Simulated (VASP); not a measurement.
Given:

```xyz
10
Lattice="4.8097 -2.5006 0.0121 4.8097 2.5006 0.0121 3.4993 0.0000 4.1402" Properties=species:S:1:pos:R:3 pbc="T T T"
Fe    11.2245     0.0000     3.5631
Fe     4.6651     0.0000     1.4809
Fe     1.8942     0.0000     0.6013
Fe     8.4536     0.0000     2.6835
O      5.0293    -0.9619     3.1112
O      5.4325     1.7312     1.8411
O      8.0894     0.9619     1.0532
O      7.1821     0.7693     3.9112
O      7.6862    -1.7312     2.3233
O      5.9366    -0.7693     0.2532
```
Starting moments (μB, in the order of the record's atoms Fe Fe Fe Fe O O O O O O): 3.9 -3.9 3.9 -3.9 0.0 0.0 0.0 0.0 0.0 0.0.

These are r2SCAN meta-GGA, VASP's PBE PAW potentials (set 64) (plane waves; VASP) values and carry that method's errors. Settings: 520 eV cut-off, 6×6×6 Γ-centred mesh, tetrahedra with Blöchl corrections, potentials Fe O.

**Question.** Tabulate the total density of states (states/eV per cell) against energy (eV; zero at the valence-band maximum or, without a gap, the Fermi level).

**Answer.** 
(E (eV), DOS (states/eV)): (-9.91, 0.00); (-9.73, 0.00); (-9.55, 0.00); (-9.36, 0.00); (-9.18, 0.00); (-9.00, 0.00); (-8.82, 0.00); (-8.63, 0.00); (-8.45, 0.00); (-8.27, 0.00); (-8.08, 0.00); (-7.90, 0.00); (-7.72, 0.00); (-7.53, 0.00); (-7.44, 0.00); (-7.26, 0.00); (-7.07, 0.01); (-6.89, 2.92); (-6.71, 5.51); (-6.52, 7.00); (-6.34, 13.2); (-6.16, 12.9); (-5.97, 13.7); (-5.79, 13.2); (-5.61, 11.1); (-5.43, 15.6); (-5.24, 11.6); (-5.06, 4.58); (-4.88, 7.85); (-4.69, 7.02); (-4.51, 3.50); (-4.33, 8.31); (-4.14, 9.28); (-3.96, 10.0); (-3.78, 6.48); (-3.59, 9.19); (-3.41, 7.58); (-3.23, 6.47); (-3.04, 15.6); (-2.86, 14.3); (-2.77, 11.7); (-2.59, 11.8); (-2.40, 7.76); (-2.22, 8.52); (-2.04, 4.26); (-1.85, 9.40); (-1.67, 7.29); (-1.49, 3.45); (-1.30, 0.13); (-1.12, 5.12); (-0.94, 7.70); (-0.75, 10.8); (-0.57, 6.03); (-0.39, 5.86); (-0.20, 10.2); (-0.02, 1.76); (0.16, 0.00); (0.35, 0.00); (0.53, 0.00); (0.71, 0.00); (0.90, 0.00); (1.08, 0.00); (1.26, 0.00); (1.45, 0.00); (1.63, 13.6); (1.81, 13.2); (1.90, 12.5); (2.09, 14.2); (2.27, 19.2)The table stops at 2.27 eV because the run held only 40 bands: higher empty states exist but were not computed, and the density near the upper end may be incomplete.
Within 2 eV below the valence-band maximum the largest weight inside VASP's projection spheres is O p, then Fe d.

The compound is Fe2O3 in the corundum structure. It was relaxed first.
